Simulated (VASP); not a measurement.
# LiGa3 (Fm-3m) in VASP: notebook

LiGa3 is run at these levels: PBEsol+D4; tasks: relaxation of cell and atoms.

All numbers are computed with VASP 6.6.1; they aren't measurements. Logs are shortened: lines on timing, memory, paths and dates and some standing lists are left out, and cuts for length are marked.

### 1 The cell of the first run

It takes space group Fm-3m (No. 225, cubic). Conventional cell: a = 6.460 Å, b = 6.460 Å, c = 6.460 Å, α = 90.00°, β = 90.00°, γ = 90.00°. Within 3.7 Å of Li (site symmetry m-3m) lie 14 Ga at 2.80 to 3.23 Å. Ga (site symmetry m-3m) has 8 Ga at 2.80 Å and 6 Li at 3.23 Å within 3.7 Å. Ga (site symmetry -43m) has 4 Li at 2.80 Å and 10 Ga at 2.80 to 3.23 Å within 3.7 Å.

### 2 Relaxation of cell and atoms, PBEsol+D4, target pressure 15 GPa, at which the enthalpy is minimised

The input, INCAR:

```
  PREC = Accurate
  ENCUT = 750
  EDIFF = 1E-7
  ISMEAR = 0
  SIGMA = 0.05
  LREAL = False
  LASPH = True
  NELM = 120
  ALGO = Normal
  ISIF = 3
  LWAVE = False
  LCHARG = False
  GGA = PS
  IVDW = 13
  IBRION = 2
  NSW = 80
  EDIFFG = -0.02
  PSTRESS = 150.0
  GGA_COMPAT = False
  NELMIN = 4
```

The input, KPOINTS:

```
regular mesh
0
Gamma
  6 6 6
```

The input, POSCAR:

```
LiGa3
1.0
    0.0000000000      3.2300000000      3.2300000000
    3.2300000000      0.0000000000      3.2300000000
    3.2300000000      3.2300000000      0.0000000000
Li Ga
1 3
Direct
    0.0000000000      0.0000000000      0.0000000000
    0.5000000000      0.5000000000      0.5000000000
    0.2500000000      0.2500000000      0.2500000000
    0.7500000000      0.7500000000      0.7500000000
```

Potentials or basis: VASP PAW PBE potentials, release 64 (Li_sv, Ga_d).

Command:

```
$ cat potpaw_PBE.64/Li_sv/POTCAR potpaw_PBE.64/Ga_d/POTCAR > POTCAR
$ mpirun -np 1 vasp_std > vasp.out
```

OUTCAR:

```text
PREC = Accurate
   ENCUT = 750
   EDIFF = 1E-7
   ISMEAR = 0
   LREAL = False
   LASPH = True
   NELM = 120
   ISIF = 3
   GGA = PS
   IVDW = 13
   IBRION = 2
   NSW = 80
   EDIFFG = -0.02
   PSTRESS = 150.0
   NELMIN = 4

 ion  position               nearest neighbor table
   1  0.000  0.000  0.000-
   2  0.500  0.500  0.500-   3 2.80   3 2.80   3 2.80   4 2.80   4 2.80   4 2.80   4 2.80   3 2.80

   3  0.250  0.250  0.250-   2 2.80   2 2.80   2 2.80   2 2.80
   4  0.750  0.750  0.750-   2 2.80   2 2.80   2 2.80   2 2.80

  LATTYP: Found a face centered cubic cell.
 ALAT       =     6.4600000000

  Lattice vectors:

 A1 = (   0.0000000000,   3.2300000000,   3.2300000000)
 A2 = (   3.2300000000,   0.0000000000,   3.2300000000)
 A3 = (   3.2300000000,   3.2300000000,   0.0000000000)

Analysis of symmetry for initial positions (statically):
=====================================================================
 Subroutine PRICEL returns:
 Original cell was already a primitive cell.

 Routine SETGRP: Setting up the symmetry group for a
 face centered cubic supercell.

 Subroutine GETGRP returns: Found 48 space group operations
 (whereof 48 operations were pure point group operations)
 out of a pool of 48 trial point group operations.

The static configuration has the point symmetry O_h .

Analysis of symmetry for dynamics (positions and initial velocities):
=====================================================================
 Subroutine PRICEL returns:
 Original cell was already a primitive cell.

 Routine SETGRP: Setting up the symmetry group for a
 face centered cubic supercell.

 Subroutine GETGRP returns: Found 48 space group operations
 (whereof 48 operations were pure point group operations)
 out of a pool of 48 trial point group operations.

The dynamic configuration has the point symmetry O_h .

 Subroutine INISYM returns: Found 48 space group operations
 (whereof 48 operations are pure point group operations),
 and found     1 'primitive' translations

----------------------------------------------------------------------------------------

                                     Primitive cell

  volume of cell :      67.3965

  direct lattice vectors                    reciprocal lattice vectors
     0.000000000  3.230000000  3.230000000    -0.154798762  0.154798762  0.154798762
     3.230000000  0.000000000  3.230000000     0.154798762 -0.154798762  0.154798762
     3.230000000  3.230000000  0.000000000     0.154798762  0.154798762 -0.154798762

  length of vectors
     4.567909806  4.567909806  4.567909806     0.268119320  0.268119320  0.268119320

  position of ions in fractional coordinates (direct lattice)
[... 43 lines left out ...]
  0.500000  0.000000  0.000000      4.000000
  0.166667  0.166667  0.000000      6.000000
  0.333333  0.166667  0.000000     24.000000
[... 8 lines left out ...]
 -0.333333  0.333333  0.166667     24.000000
 -0.333333  0.500000  0.166667     12.000000
   k-points           NKPTS =     16   k-points in BZ     NKDIM =     16   number of bands    NBANDS=     25
   number of dos      NEDOS =    301   number of ions     NIONS =      4
   total plane-waves  NPLWV =  74088
   dimension x,y,z NGX =    42 NGY =   42 NGZ =   42
   dimension x,y,z NGXF=    84 NGYF=   84 NGZF=   84
   ions per type =               1   3
   NGX,Y,Z   is equivalent  to a cutoff of  15.29, 15.29, 15.29 a.u.
   NGXF,Y,Z  is equivalent  to a cutoff of  30.57, 30.57, 30.57 a.u.
 SYSTEM =  unknown system
   PREC   = accura    normal or accurate (medium, high low for compatibility)
   ISTART =      0    job   : 0-new  1-cont  2-samecut
   ICHARG =      2    charge: 1-file 2-atom 10-const
   ISPIN  =      1    spin polarized calculation?
   LNONCOLLINEAR =      F non collinear calculations
   LSORBIT =      F    spin-orbit coupling
   LASPH  =      T    aspherical Exc in radial PAW
   ENCUT  =  750.0 eV  55.12 Ry    7.42 a.u.  10.20 10.20 10.20*2*pi/ulx,y,z
   NELM   =    120;   NELMIN=  4; NELMDL= -5     # of ELM steps
   EDIFF  = 0.1E-06   stopping-criterion for ELM
   LREAL  =      F    real-space projection
   EDIFFG = -.2E-01   stopping-criterion for IOM
   NSW    =     80    number of steps for IOM
   IBRION =      2    ionic relax: 0-MD 1-quasi-New 2-CG
   NFREE  =      1    steps in history (QN), initial steepest desc. (CG)
   ISIF   =      3    stress and relaxation
   ISYM   =      2    0-nonsym 1-usesym 2-fastsym
   POTIM  = 0.5000    time-step for ionic-motion
   TEBEG  =    0.0;   TEEND  =   0.0 temperature during run
   PSTRESS=  150.0 pullay stress
   NELECT =      42.0000    total number of electrons
   NUPDOWN=      -1.0000    fix difference up-down
   EMIN   =  10.00;   EMAX   =-10.00  energy-range for DOS
   EFERMI =   0.00;   METHOD = LEGACY
   ISMEAR =     0;   SIGMA  =   0.05  broadening in eV -4-tet -1-fermi 0-gaus
   EFERMI_NEDOS =   21; number of points for ismear=-14 and -15
   IALGO  =     38    algorithm
   IMIX   =      4    mixing-type and parameters
     AMIX     =   0.40;   BMIX     =  1.00
     AMIX_MAG =   1.60;   BMIX_MAG =  1.00
  volume/ion in A,a.u.               =      16.85       113.70
  Fermi-wavevector in a.u.,A,eV,Ry     =   1.398338  2.642475 26.604130  1.955348
  Thomas-Fermi vector in A             =   2.521506
   LORBIT       =      0    0 simple, 1 ext, 2 COOP (PROOUT), +10 PAW based schemes
   GGA     = PS    functional components
   LHFCALC =     F    Hartree Fock is set to
   AEXX    =    0.0000 exact exchange contribution
   IVDW    =    13    specifies the selected vdW correction
   LEPSILON=     F    determine dielectric tensor
   LRPA    =     F    only Hartree local field effects (RPA)
 conjugate gradient relaxation of ions
 non-spin polarized calculation
 Gauss-broadening in eV      SIGMA  =   0.05
  energy-cutoff  :      750.00
  volume of cell :       67.40
 maximum number of plane-waves:      3158
 NGX is ok and might be reduce to    42
   NGX = 21   NGY = 21   NGZ = 21

--------------------------------------- Ionic step        1  -------------------------------------------

 number of electron      42.0000008 magnetization

 Free energy of the ion-electron system (eV)
  ---------------------------------------------------
  ext. energy  EPLUGINS =         0.00000000
  ---------------------------------------------------
  free energy    TOTEN  =       -12.56034830 eV

  energy without entropy =      -12.55581164  energy(sigma->0) =      -12.55807997

------------------------ aborting loop because EDIFF is reached ----------------------------------------

  DFT-D4 for vdW energy calculation

  Edisp (eV):   -0.80468
[... 79 lines left out ...]
--------------------------------------- Ionic step        3  -------------------------------------------

 number of electron      42.0000001 magnetization

 Free energy of the ion-electron system (eV)
  ---------------------------------------------------
  ext. energy  EPLUGINS =         0.00000000
  ---------------------------------------------------
  free energy    TOTEN  =       -12.00265673 eV

  energy without entropy =      -11.99954399  energy(sigma->0) =      -12.00110036

 E-fermi :   7.6079     XC(G=0): -11.8325

 val. band max:        7.5608775313   @ k =   0.3333   0.3333   0.0000
 cond. band min:       7.6249956245   @ k =  -0.3333   0.3333   0.1667
 fundamental gap:      0.0641180932
 Fermi energy:         7.6079222363

 k-point     1 :       0.0000    0.0000    0.0000
  band No.  band energies     occupation
      1     -38.6949      2.00000
      2      -8.1143      2.00000
      3      -8.1143      2.00000
      4      -8.0154      2.00000
      5      -8.0154      2.00000
      6      -8.0154      2.00000
[... 476 lines left out ...]
  energy  without entropy=      -12.9906265745  energy(sigma->0) =      -12.99218295

  enthalpy is  TOTEN    =        -7.9480422628 eV   P V=        5.0456970530

 reached required accuracy - stopping structural energy minimisation
```

OSZICAR:

```text
N       E                     dE             d eps       ncg     rms          rms(c)
[... 33 lines left out ...]
DAV:   3    -0.120343973840E+02    0.26724E+00   -0.40233E-01   918   0.991E+00    0.640E-01
DAV:   4    -0.120027981870E+02    0.31599E-01   -0.58632E-02  1004   0.401E+00    0.850E-02
DAV:   5    -0.120026305774E+02    0.16761E-03   -0.31949E-03  1034   0.133E+00    0.285E-02
DAV:   6    -0.120026393317E+02   -0.87542E-05   -0.39580E-04   989   0.332E-01    0.105E-02
DAV:   7    -0.120026582586E+02   -0.18927E-04   -0.77050E-05   977   0.118E-01    0.427E-03
DAV:   8    -0.120026567025E+02    0.15561E-05   -0.14746E-05   940   0.993E-02    0.111E-03
DAV:   9    -0.120026568116E+02   -0.10908E-06   -0.28892E-06  1074   0.209E-02    0.593E-04
DAV:  10    -0.120026567315E+02    0.80061E-07   -0.13832E-07   524   0.152E-02
   3 F= -.79480423E+01 E0= -.79464859E+01  d E =-.892849E+00
```

Wall time 90 s (1 thread of AMD EPYC 9R45 (Zen 5), shared host); peak memory 0.25 GiB.

Results:

- Free energy: -12.9937 eV
- Relaxed volume: 13.47 Å³/atom
- Relaxed cell: a = 4.240 Å, b = 4.240 Å, c = 4.240 Å, α = 60.00°, β = 60.00°, γ = 60.00°
- Space group after relaxing (to 0.1 Å): Fm-3m (No. 225)
- Energy change on relaxing (the run minimises the enthalpy): +92.8 meV/atom
- Ionic steps: 3
- Pressure after relaxing: 15.1 GPa
- Band gap on the k mesh: zero (bands 21 and 22 overlap by 0.42 eV)
- Dispersion energy per atom: -0.248 eV

The path:
| step | energy change (eV) | largest force (eV/Å) | pressure (GPa) | volume (Å³) |
| --- | --- | --- | --- | --- |
| 1 | 0.0000 | 0.0000 | -2.57 | 67.40 |
| 2 | 0.7207 | 0.0000 | 22.97 | 50.93 |
| 3 | 0.3713 | 0.0000 | 15.13 | 53.89 |

Final structure:
```cif
data_structure
_symmetry_space_group_name_H-M 'P 1'
_symmetry_Int_Tables_number 1
_cell_length_a 4.2399
_cell_length_b 4.2399
_cell_length_c 4.2399
_cell_angle_alpha 60.000
_cell_angle_beta 60.000
_cell_angle_gamma 60.000
_cell_volume 53.89
loop_
_atom_site_label
_atom_site_type_symbol
_atom_site_fract_x
_atom_site_fract_y
_atom_site_fract_z
_atom_site_occupancy
Li1 Li 0.00000 0.00000 0.00000 1
Ga1 Ga 0.50000 0.50000 0.50000 1
Ga2 Ga 0.25000 0.25000 0.25000 1
Ga3 Ga 0.75000 0.75000 0.75000 1
```

Levels at points of the mesh, in eV from the Fermi level:
```csv
k point,band 19,band 20,band 21,band 22,band 23,band 24
"(0.00, 0.00, 0.00)",-0.35,-0.35,-0.35,0.35,0.35,0.35
"(0.50, 0.00, 0.00)",-1.72,-1.72,-1.63,-0.41,-0.41,1.94
"(0.50, 0.50, 0.00)",-4.63,-4.63,-4.53,-0.38,6.90,6.90
```

Caveat: the cell is relaxed towards a set pressure, so the run minimises the enthalpy, not the energy; the volume moved by over 15 % at a fixed basis, so the end points are rough; the PAW data sets were made with another functional, which shifts forces and pressure a little.

### 3 Relaxation of cell and atoms, PBEsol+D4, target pressure 30 GPa, at which the enthalpy is minimised

The input, INCAR:

```
ALGO = Normal
EDIFF = 1E-7
EDIFFG = -0.02
ENCUT = 750
GGA = PS
GGA_COMPAT = F
IBRION = 2
ISIF = 3
ISMEAR = 0
IVDW = 13
LASPH = T
LCHARG = F
LREAL = F
LWAVE = F
NELM = 120
NELMIN = 4
NSW = 80
PREC = Accurate
PSTRESS = 300.0
SIGMA = 0.05
```

The input, KPOINTS:

```
k-points
0
Gamma
  6 6 6
```

POSCAR is that of step 2.

Potentials or basis: VASP PAW PBE potentials, release 64 (Li_sv, Ga_d).

Command:

```
$ cat potpaw_PBE.64/Li_sv/POTCAR potpaw_PBE.64/Ga_d/POTCAR > POTCAR
$ mpirun -np 1 vasp_std > vasp.out
```

It took 1.9 min on 1 thread of AMD EPYC 9R45 (Zen 5), shared host; peak memory 0.26 GiB.

It converged, with:

```
Free energy                                                : -12.2889 eV
Relaxed volume                                             : 12.19 Å³/atom
Relaxed cell                                               : a = 4.101 Å, b = 4.101 Å, c = 4.101 Å, α = 60.00°, β = 60.00°, γ = 60.00°
Space group after relaxing (to 0.1 Å)                      : Fm-3m (No. 225)
Energy change on relaxing (the run minimises the enthalpy) : +269.0 meV/atom
Ionic steps                                                : 4
Pressure after relaxing                                    : 29.9 GPa
Band gap on the k mesh                                     : zero (bands 21 and 22 overlap by 0.67 eV)
Dispersion energy per atom                                 : -0.272 eV
```

Step by step:
| step | energy change (eV) | largest force (eV/Å) | pressure (GPa) | volume (Å³) |
| --- | --- | --- | --- | --- |
| 1 | 0.0000 | 0.0000 | -2.57 | 67.40 |
| 2 | 4.2714 | 0.0000 | 86.41 | 39.20 |
| 3 | 1.0163 | 0.0000 | 28.71 | 49.09 |
| 4 | 1.0762 | 0.0000 | 29.87 | 48.76 |

Final structure:
```cif
data_structure
_symmetry_space_group_name_H-M 'P 1'
_symmetry_Int_Tables_number 1
_cell_length_a 4.1008
_cell_length_b 4.1008
_cell_length_c 4.1008
_cell_angle_alpha 60.000
_cell_angle_beta 60.000
_cell_angle_gamma 60.000
_cell_volume 48.76
loop_
_atom_site_label
_atom_site_type_symbol
_atom_site_fract_x
_atom_site_fract_y
_atom_site_fract_z
_atom_site_occupancy
Li1 Li 0.00000 0.00000 0.00000 1
Ga1 Ga 0.50000 0.50000 0.50000 1
Ga2 Ga 0.25000 0.25000 0.25000 1
Ga3 Ga 0.75000 0.75000 0.75000 1
```

Levels at points of the mesh, in eV from the Fermi level:
```tsv
k point	band 19	band 20	band 21	band 22	band 23	band 24
(0.00, 0.00, 0.00)	-0.52	-0.52	-0.39	0.23	0.23	0.23
(0.50, 0.00, 0.00)	-2.00	-2.00	-1.34	-0.62	-0.62	2.26
(0.50, 0.50, 0.00)	-5.20	-5.20	-4.56	-0.34	7.41	7.41
```

Caveat: the cell is relaxed towards a set pressure, so the run minimises the enthalpy, not the energy; the volume moved by over 15 % at a fixed basis, so the end points are rough; the PAW data sets were made with another functional, which shifts forces and pressure a little.

[end of part 1 of 2]

The gap in the log of VASP goes by the Fermi energy; the results here count the filled bands.